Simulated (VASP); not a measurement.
Cu₂Te in VASP 6.6.1, single-point calculation

INCAR

```
ENCUT = 520
NSW = 0
GGA = CA
LCHARG = .FALSE.
LWAVE = .FALSE.
EDIFF = 1E-7
ISMEAR = 0
LASPH = .TRUE.
IBRION = -1
PREC = Accurate
SIGMA = 0.2
NELM = 120
NBANDS = 21
ISIF = 2
LREAL = .FALSE.
ALGO = All
```

KPOINTS

```
KPOINTS created by Atomic Simulation Environment
0
Gamma
8 8 8
0 0 0
```

POSCAR

```
Te Cu
 1.0000000000000000
    -0.0000000000000000    3.0595730700638626    3.0595730700638626
     3.0595730700638626    0.0000000000000000    3.0595730700638626
     3.0595730700638626    3.0595730700638626   -0.0000000000000000
 Te  Cu
   1   2
Cartesian
  0.0000000000000000 -0.0000000000000000  0.0000000000000000
  1.5297865350319313  1.5297865350319313  1.5297865350319313
  4.5893596050957948  4.5893596050957948  4.5893596050957948
```

The recommended LDA PAW datasets give the neutral cell 28 valence electrons.

Command

```
mpirun -np 1 vasp_std
```

OSZICAR

```
N       E                     dE             d eps       ncg     rms           ort
DAV:   1     0.177794009764E+03    0.17779E+03   -0.13015E+04   609   0.194E+03
DAV:   2    -0.255910409920E+01   -0.18035E+03   -0.17247E+03   609   0.306E+02
DAV:   3    -0.134861833422E+02   -0.10927E+02   -0.10525E+02   609   0.101E+02
DAV:   4    -0.137961036549E+02   -0.30992E+00   -0.30933E+00   609   0.152E+01
DAV:   5    -0.138066255641E+02   -0.10522E-01   -0.10521E-01   609   0.244E+00
SDA:   6    -0.754866473865E+01    0.62580E+01   -0.10521E-01   609   0.804E+02   0.000E+00
CGA:   7    -0.119402882394E+02   -0.43916E+01   -0.50221E+01   609   0.285E+01  -0.814E+01
CGA:   8    -0.124595077916E+02   -0.51922E+00   -0.52052E+00   609   0.149E+01  -0.512E-01
CGA:   9    -0.126570122228E+02   -0.19750E+00   -0.20409E+00   609   0.144E+00   0.214E-01
CGA:  10    -0.126823345883E+02   -0.25322E-01   -0.25305E-01   609   0.771E-01  -0.946E-03
...
CGA:  15    -0.127026739707E+02   -0.68270E-04   -0.68274E-04   609   0.924E-04   0.104E-07
CGA:  16    -0.127027027229E+02   -0.28752E-04   -0.28755E-04   609   0.459E-04  -0.174E-07
CGA:  17    -0.127027111992E+02   -0.84762E-05   -0.84771E-05   609   0.178E-04   0.196E-08
CGA:  18    -0.127027167723E+02   -0.55731E-05   -0.55757E-05   609   0.742E-05  -0.899E-08
CGA:  19    -0.127027186305E+02   -0.18582E-05   -0.18580E-05   609   0.535E-05   0.315E-09
CGA:  20    -0.127027201298E+02   -0.14993E-05   -0.15010E-05   609   0.136E-05  -0.540E-08
CGA:  21    -0.127027204761E+02   -0.34633E-06   -0.34673E-06   609   0.844E-06  -0.502E-08
CGA:  22    -0.127027206786E+02   -0.20247E-06   -0.20271E-06   609   0.206E-06   0.556E-09
CGA:  23    -0.127027207362E+02   -0.57669E-07   -0.58251E-07   609   0.105E-06  -0.212E-08
   1 F= -.12702721E+02 E0= -.12699226E+02  d E =-.699008E-02
```

From OUTCAR

```
k-points           NKPTS =     29   k-points in BZ     NKDIM =     29   number of bands    NBANDS=     21

   NELECT =      28.0000    total number of electrons

   dimension x,y,z NGX =    32 NGY =   32 NGZ =   32
   dimension x,y,z NGXF=    64 NGYF=   64 NGZF=   64

  energy-cutoff  :      520.00
  volume of cell :       57.28
      direct lattice vectors                 reciprocal lattice vectors
     0.000000000  3.059573070  3.059573070    -0.163421493  0.163421493  0.163421493
     3.059573070  0.000000000  3.059573070     0.163421493 -0.163421493  0.163421493
     3.059573070  3.059573070  0.000000000     0.163421493  0.163421493 -0.163421493

 k-points in reciprocal lattice and weights: KPOINTS created by Atomic Simulation Env
   0.00000000  0.00000000  0.00000000       0.002
   0.12500000  0.00000000  0.00000000       0.016
   0.25000000  0.00000000  0.00000000       0.016
   0.37500000  0.00000000  0.00000000       0.016
   0.50000000  0.00000000  0.00000000       0.008
   0.12500000  0.12500000  0.00000000       0.012
   0.25000000  0.12500000  0.00000000       0.047
   0.37500000  0.12500000  0.00000000       0.047
   ...

 E-fermi :   7.2223

 k-point     1 :       0.0000    0.0000    0.0000
  band No.  band energies     occupation
      1      -6.4390      2.00000
      2       2.2235      2.00000
      3       2.2235      2.00000
      4       2.2235      2.00000
      5       3.4284      2.00000
      6       3.4284      2.00000
      7       4.3465      2.00000
      8       4.3465      2.00000
      9       4.3465      2.00000
     10       4.6677      2.00000
     11       4.6677      2.00000
     12       7.0516      1.77242
     13       7.3234      0.47372
     14       7.3234      0.47369
     15       7.3234      0.47369
     16       9.5090      0.00000
     17       9.5090      0.00000
     18       9.5090      0.00000
     19      11.4539      0.00000
     20      14.9023      0.00000
     21      14.9024      0.00000

 k-point     2 :       0.1250    0.0000    0.0000
  band No.  band energies     occupation
      1      -6.3254      2.00000
      2       1.9684      2.00000
      3       2.2486      2.00000
      4       2.2486      2.00000
      5       3.4627      2.00000
      6       3.4627      2.00000
      7       4.2925      2.00000
      8       4.3148      2.00000
      9       4.3148      2.00000
     10       4.5992      2.00000
     11       4.5992      2.00000
     12       5.9829      2.00000
     13       7.0817      1.67913
     14       7.0817      1.67913
     15       7.7740      0.00010
     16       9.6822      0.00000
     17       9.9047      0.00000
     18       9.9047      0.00000
     19      12.5422      0.00000
     20      14.1131      0.00000
     21      14.1170      0.00000

 ...

  Total       -1.8141236     -1.8141236     -1.8141236      0.0000000      0.0000000     -0.0000000
  in kB      -50.7416946    -50.7416946    -50.7416946      0.0000000      0.0000000     -0.0000000
  external PRESSURE =     -50.7416946 kB  Pullay stress =       0.0000000 kB

 POSITION                                       TOTAL-FORCE (eV/Angst)
 -----------------------------------------------------------------------------------
      0.00000      0.00000      0.00000        -0.000000      0.000000     -0.000000
      1.52979      1.52979      1.52979        -0.000000     -0.000000     -0.000000
      4.58936      4.58936      4.58936         0.000000      0.000000      0.000000
 -----------------------------------------------------------------------------------
    total drift:                               -0.000000     -0.000000      0.000000

  FREE ENERGIE OF THE ION-ELECTRON SYSTEM (eV)
  ---------------------------------------------------
  free  energy   TOTEN  =       -12.7027207362 eV

  energy  without entropy=      -12.6957306597  energy(sigma->0) =      -12.69922570
```

It converged. Results: gap between bands v and c on the k mesh -0.10 eV (bands overlap: a metal); least direct gap on the k mesh 0.00 eV; pressure -5.1 GPa. Band v is the last that the valence electrons fill when counted band by band, and c is the next.

On sound settings LDA gives a gap of -0.10 eV on its mesh and a pressure of -5.1 GPa for the intended cell.

The run took about 40 s on one core of a shared host (Intel Xeon Platinum 8488C) and held 0.2 GiB at most.
